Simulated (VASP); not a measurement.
# LaPb3 (Cmmm) in VASP: single point with PBEsol

Aim: the single point of LaPb3 with PBEsol.

Program: VASP 6.6.1. These are calculated values, not measurements. Logs are shortened: lines on timing, memory, paths and dates and some standing lists are left out, and cuts for length are marked.

### Step 1. The cell of the first run

Symmetry: Cmmm, No. 65, orthorhombic system. Conventional cell: a = 6.833 Å, b = 6.971 Å, c = 4.880 Å, α = 90.00°, β = 90.00°, γ = 90.00°. Within 4.5 Å of La (site symmetry mmm) lie 12 Pb at 3.42 to 3.49 Å. Within 4.5 Å of Pb (site symmetry 2/m) lie 8 Pb at 3.42 to 3.49 Å and 4 La at 3.45 Å. Within 4.5 Å of Pb (site symmetry mmm) lie 4 La at 3.42 to 3.49 Å and 8 Pb at 3.45 Å.

### Step 2. Single point, PBEsol

INCAR reads:

```
PREC     = Accurate       # precision mode
ENCUT    = 520            # plane-wave cutoff, eV
EDIFF    = 1E-7           # SCF threshold, eV
ISMEAR   = 0              # smearing method
SIGMA    = 0.05           # smearing width, eV
LREAL    = F              # projectors in reciprocal space
LASPH    = T              # aspherical terms in the spheres
NELM     = 100            # most SCF steps
ALGO     = Normal         # electronic algorithm
ISIF     = 2              # what is computed and relaxed
LWAVE    = F              # write WAVECAR
LCHARG   = F              # write CHGCAR
GGA      = PS             # functional
NBANDS   = 34             # bands
```

KPOINTS reads:

```
regular mesh
0
Gamma
  6 6 6
```

POSCAR reads:

```
LaPb3
1.0
    4.8802990918      0.0000000000     -0.0488029909
    0.0000000000      4.8802990918      0.0000000000
   -0.0488029909      0.0000000000      4.8802990918
La Pb
1 3
Direct
    0.0000000000      0.0000000000      0.0000000000
    0.0000000000      0.5000000000      0.5000000000
    0.5000000000      0.5000000000      0.0000000000
    0.5000000000      0.0000000000      0.5000000000
```

Potentials or basis: VASP PAW PBE potentials, release 64 (La, Pb_d).

Launch:

```
cat potpaw_PBE.64/La/POTCAR potpaw_PBE.64/Pb_d/POTCAR > POTCAR
mpirun -np 1 vasp_std > vasp.out
```

OUTCAR:

```text
PREC = Accurate
   ENCUT = 520
   EDIFF = 1E-7
   ISMEAR = 0
   LREAL = F
   LASPH = T
   NELM = 100
   ISIF = 2
   GGA = PS

 ion  position               nearest neighbor table
   1  0.000  0.000  0.000-   4 3.42   4 3.42   2 3.45   2 3.45   2 3.45   3 3.45   2 3.45   3 3.45
                             3 3.45   3 3.45   4 3.49   4 3.49
   2  0.000  0.500  0.500-   3 3.42   3 3.42   4 3.45   1 3.45   1 3.45   4 3.45   1 3.45   4 3.45
                             1 3.45   4 3.45   3 3.49   3 3.49
   3  0.500  0.500  0.000-   2 3.42   2 3.42   4 3.45   4 3.45   1 3.45   4 3.45   4 3.45   1 3.45
                             1 3.45   1 3.45   2 3.49   2 3.49
   4  0.500  0.000  0.500-   1 3.42   1 3.42   3 3.45   3 3.45   2 3.45   3 3.45   3 3.45   2 3.45
                             2 3.45   2 3.45   1 3.49   1 3.49

  LATTYP: Found a base centered orthorhombic cell.
 ALAT       =     6.8327673124
 B/A-ratio  =     1.0202020202
 C/A-ratio  =     0.7142492739

  Lattice vectors:

 A1 = (  -0.0488029909,   0.0000000000,   4.8802990918)
 A2 = (   4.8802990918,   0.0000000000,  -0.0488029909)
 A3 = (   0.0000000000,   4.8802990918,   0.0000000000)

Analysis of symmetry for initial positions (statically):
=====================================================================
 Subroutine PRICEL returns:
 Original cell was already a primitive cell.

 Routine SETGRP: Setting up the symmetry group for a
 base centered orthorhombic supercell.

 Subroutine GETGRP returns: Found  8 space group operations
 (whereof  8 operations were pure point group operations)
 out of a pool of  8 trial point group operations.

The static configuration has the point symmetry D_2h.

Analysis of symmetry for dynamics (positions and initial velocities):
=====================================================================
 Subroutine PRICEL returns:
 Original cell was already a primitive cell.

 Routine SETGRP: Setting up the symmetry group for a
 base centered orthorhombic supercell.

 Subroutine GETGRP returns: Found  8 space group operations
 (whereof  8 operations were pure point group operations)
 out of a pool of  8 trial point group operations.

The dynamic configuration has the point symmetry D_2h.

 Subroutine INISYM returns: Found  8 space group operations
 (whereof  8 operations are pure point group operations),
 and found     1 'primitive' translations

----------------------------------------------------------------------------------------

                                     Primitive cell

  volume of cell :     116.2240

  direct lattice vectors                    reciprocal lattice vectors
     4.880299092  0.000000000 -0.048802991     0.204925967  0.000000000  0.002049260
     0.000000000  4.880299092  0.000000000     0.000000000  0.204905474  0.000000000
    -0.048802991  0.000000000  4.880299092     0.002049260  0.000000000  0.204925967

  length of vectors
     4.880543101  4.880299092  4.880543101     0.204936213  0.204905474  0.204936213

  position of ions in fractional coordinates (direct lattice)
     0.000000000  0.000000000  0.000000000
     0.000000000  0.500000000  0.500000000
     0.500000000  0.500000000  0.000000000
     0.500000000  0.000000000  0.500000000

  ion indices of the primitive-cell ions
   primitive index   ion index
                 1           1
                 2           2
                 3           3
                 4           4

----------------------------------------------------------------------------------------

 KPOINTS: regular mesh

Automatic generation of k-mesh.
 Grid dimensions read from file:
 generate k-points for:    6    6    6

 Generating k-lattice:

  Cartesian coordinates                     Fractional coordinates (reciprocal lattice)
     0.034154328  0.000000000  0.000341543     0.166666667  0.000000000  0.000000000
     0.000000000  0.034150912  0.000000000     0.000000000  0.166666667  0.000000000
     0.000341543  0.000000000  0.034154328     0.000000000  0.000000000  0.166666667

  Length of vectors
     0.034156035  0.034150912  0.034156035

  Shift w.r.t. Gamma in fractional coordinates (k-lattice)
     0.000000000  0.000000000  0.000000000

 Subroutine IBZKPT returns following result:
 ===========================================

 Found     52 irreducible k-points:

 Following reciprocal coordinates:
            Coordinates               Weight
  0.000000  0.000000  0.000000      1.000000
  0.166667  0.000000 -0.000000      4.000000
  0.333333  0.000000 -0.000000      4.000000
  0.500000  0.000000  0.000000      2.000000
  0.000000  0.166667  0.000000      2.000000
  0.166667  0.166667 -0.000000      8.000000
[... 16 lines left out ...]
  0.333333  0.166667  0.166667      8.000000
  0.500000  0.166667  0.166667      8.000000
 [... further k-points ...]
   k-points           NKPTS =     52   k-points in BZ     NKDIM =     52   number of bands    NBANDS=     34
   number of dos      NEDOS =    301   number of ions     NIONS =      4
   total plane-waves  NPLWV =  46656
   dimension x,y,z NGX =    36 NGY =   36 NGZ =   36
   dimension x,y,z NGXF=    72 NGYF=   72 NGZF=   72
   ions per type =               1   3
   NGX,Y,Z   is equivalent  to a cutoff of  12.26, 12.26, 12.26 a.u.
   NGXF,Y,Z  is equivalent  to a cutoff of  24.53, 24.53, 24.53 a.u.
 SYSTEM =  unknown system
   PREC   = accura    normal or accurate (medium, high low for compatibility)
   ISTART =      0    job   : 0-new  1-cont  2-samecut
   ICHARG =      2    charge: 1-file 2-atom 10-const
   ISPIN  =      1    spin polarized calculation?
   LNONCOLLINEAR =      F non collinear calculations
   LSORBIT =      F    spin-orbit coupling
   LASPH  =      T    aspherical Exc in radial PAW
   ENCUT  =  520.0 eV  38.22 Ry    6.18 a.u.   9.07  9.07  9.07*2*pi/ulx,y,z
   NELM   =    100;   NELMIN=  2; NELMDL= -5     # of ELM steps
   EDIFF  = 0.1E-06   stopping-criterion for ELM
   LREAL  =      F    real-space projection
   EDIFFG = 0.1E-05   stopping-criterion for IOM
   NSW    =      0    number of steps for IOM
   IBRION =     -1    ionic relax: 0-MD 1-quasi-New 2-CG
   NFREE  =      0    steps in history (QN), initial steepest desc. (CG)
   ISIF   =      2    stress and relaxation
   ISYM   =      2    0-nonsym 1-usesym 2-fastsym
   POTIM  = 0.5000    time-step for ionic-motion
   TEBEG  =    0.0;   TEEND  =   0.0 temperature during run
   PSTRESS=    0.0 pullay stress
   NELECT =      53.0000    total number of electrons
   NUPDOWN=      -1.0000    fix difference up-down
   EMIN   =  10.00;   EMAX   =-10.00  energy-range for DOS
   EFERMI =   0.00;   METHOD = LEGACY
   ISMEAR =     0;   SIGMA  =   0.05  broadening in eV -4-tet -1-fermi 0-gaus
   EFERMI_NEDOS =   21; number of points for ismear=-14 and -15
   IALGO  =     38    algorithm
   IMIX   =      4    mixing-type and parameters
     AMIX     =   0.40;   BMIX     =  1.00
     AMIX_MAG =   1.60;   BMIX_MAG =  1.00
  volume/ion in A,a.u.               =      29.06       196.08
  Fermi-wavevector in a.u.,A,eV,Ry     =   1.260090  2.381224 21.603688  1.587826
  Thomas-Fermi vector in A             =   2.393617
   LORBIT       =      0    0 simple, 1 ext, 2 COOP (PROOUT), +10 PAW based schemes
   GGA     = PS    functional components
   LHFCALC =     F    Hartree Fock is set to
   AEXX    =    0.0000 exact exchange contribution
   IVDW    =     0    specifies the selected vdW correction
   LEPSILON=     F    determine dielectric tensor
   LRPA    =     F    only Hartree local field effects (RPA)
 non-spin polarized calculation
 Gauss-broadening in eV      SIGMA  =   0.05
  energy-cutoff  :      520.00
  volume of cell :      116.22
 maximum number of plane-waves:      3148
   NGX = 19   NGY = 19   NGZ = 19

 number of electron      53.0000011 magnetization

 Free energy of the ion-electron system (eV)
  ---------------------------------------------------
  ext. energy  EPLUGINS =         0.00000000
  ---------------------------------------------------
  free energy    TOTEN  =       -19.27475773 eV

  energy without entropy =      -19.27192824  energy(sigma->0) =      -19.27334299

 E-fermi :   8.4291     XC(G=0): -10.6001

 val. band max:        8.4214676371   @ k =   0.0000   0.3333   0.0000
 cond. band min:       8.4337458125   @ k =   0.1667   0.5000   0.1667
 fundamental gap:      0.0122781754
 Fermi energy:         8.4290615109

 k-point     1 :       0.0000    0.0000    0.0000
  band No.  band energies     occupation
      1     -24.5785      2.00000
      2      -8.6670      2.00000
      3      -8.6664      2.00000
      4      -8.6578      2.00000
      5      -8.6482      2.00000
      6      -8.4910      2.00000
[... 26 lines left out ...]
     33      10.2074      0.00000
     34      10.3816      0.00000

 k-point     2 :       0.1667    0.0000   -0.0000
  band No.  band energies     occupation
      1     -24.5776      2.00000
      2      -8.6902      2.00000
      3      -8.6719      2.00000
      4      -8.6684      2.00000
      5      -8.6571      2.00000
      6      -8.5228      2.00000
[... 26 lines left out ...]
     33      10.2334      0.00000
     34      10.2994      0.00000

 k-point     3 :       0.3333    0.0000   -0.0000
  band No.  band energies     occupation
      1     -24.5757      2.00000
      2      -8.7962      2.00000
      3      -8.7442      2.00000
      4      -8.7387      2.00000
      5      -8.6459      2.00000
      6      -8.5071      2.00000
[... 26 lines left out ...]
     33      10.2775      0.00000
     34      10.3760      0.00000
[... 704 lines left out ...]
 k-point    23 :       0.3333    0.1667    0.1667
  band No.  band energies     occupation
      1     -24.5743      2.00000
      2      -8.8756      2.00000
      3      -8.7109      2.00000
      4      -8.6942      2.00000
      5      -8.5964      2.00000
      6      -8.5522      2.00000
[... 26 lines left out ...]
     33      10.2792      0.00000
     34      10.3490      0.00000

 k-point    24 :       0.5000    0.1667    0.1667
  band No.  band energies     occupation
      1     -24.5735      2.00000
      2      -8.8465      2.00000
      3      -8.7816      2.00000
      4      -8.7290      2.00000
      5      -8.6004      2.00000
      6      -8.4884      2.00000
[... 26 lines left out ...]
     33      10.2640      0.00000
     34      10.3748      0.00000

 [... further k-points ...]

------------------------ aborting loop because EDIFF is reached ----------------------------------------

  FORCE on cell =-STRESS in cart. coord.  units (eV):
  Direction    XX          YY          ZZ          XY          YZ          ZX
  --------------------------------------------------------------------------------------
  -------------------------------------------------------------------------------------
  Total       -0.0236019     -0.0135749     -0.0236019      0.0000000      0.0000000      0.4673120
  in kB       -0.3253584     -0.1871336     -0.3253584      0.0000000      0.0000000      6.4420142
  external PRESSURE =      -0.2792835 kB  Pullay stress =       0.0000000 kB

 VOLUME and BASIS-vectors are now :
 -----------------------------------------------------------------------------
  energy-cutoff  :      520.00
  volume of cell :      116.22
      direct lattice vectors                 reciprocal lattice vectors
     4.880299092  0.000000000 -0.048802991     0.204925967  0.000000000  0.002049260
     0.000000000  4.880299092  0.000000000     0.000000000  0.204905474  0.000000000
    -0.048802991  0.000000000  4.880299092     0.002049260  0.000000000  0.204925967

 POSITION                                       TOTAL-FORCE (eV/Angst)
 -----------------------------------------------------------------------------------
      0.00000      0.00000      0.00000         0.000000      0.000000     -0.000000
     -0.02440      2.44015      2.44015         0.000000      0.000000     -0.000000
      2.44015      2.44015     -0.02440         0.000000      0.000000      0.000000
      2.41575      0.00000      2.41575        -0.000000      0.000000     -0.000000
 -----------------------------------------------------------------------------------
    total drift:                                0.000000      0.000000      0.000000

  FREE ENERGIE OF THE ION-ELECTRON SYSTEM (eV)
  ---------------------------------------------------
  free  energy   TOTEN  =       -19.2747577340 eV

  energy  without entropy=      -19.2719282368  energy(sigma->0) =      -19.27334299
```

It took 4.2 min on 1 thread of Intel Xeon Platinum 8259CL at 2.50GHz (Skylake/Cascade Lake), shared host; peak memory 0.34 GiB.

Results:

```yaml
Free_energy: -19.2748 eV
Pressure: 0.0 GPa
```

Levels at points of the mesh, in eV from the Fermi level:
| k point | band 24 | band 25 | band 26 | band 27 | band 28 | band 29 |
| --- | --- | --- | --- | --- | --- | --- |
| (0.00, 0.00, 0.00) | -2.50 | -2.43 | 0.71 | 0.77 | 0.81 | 1.43 |
| (0.50, 0.00, 0.00) | -2.52 | -1.86 | -0.27 | 0.03 | 0.04 | 0.77 |
| (0.00, 0.50, 0.00) | -2.47 | -1.85 | -0.28 | 0.01 | 0.07 | 0.77 |
| (0.50, 0.50, 0.00) | -1.46 | -1.42 | -1.12 | 0.11 | 0.30 | 0.32 |
| (0.50, 0.00, 0.50) | -1.48 | -1.37 | -1.16 | 0.13 | 0.26 | 0.34 |
| (0.50, 0.50, 0.50) | -2.75 | -2.69 | -2.61 | 1.64 | 1.65 | 1.66 |

Caveat: the PAW data sets were made with another functional, which shifts forces and pressure a little; spin-orbit coupling is left out, which moves the levels of the heavy elements.
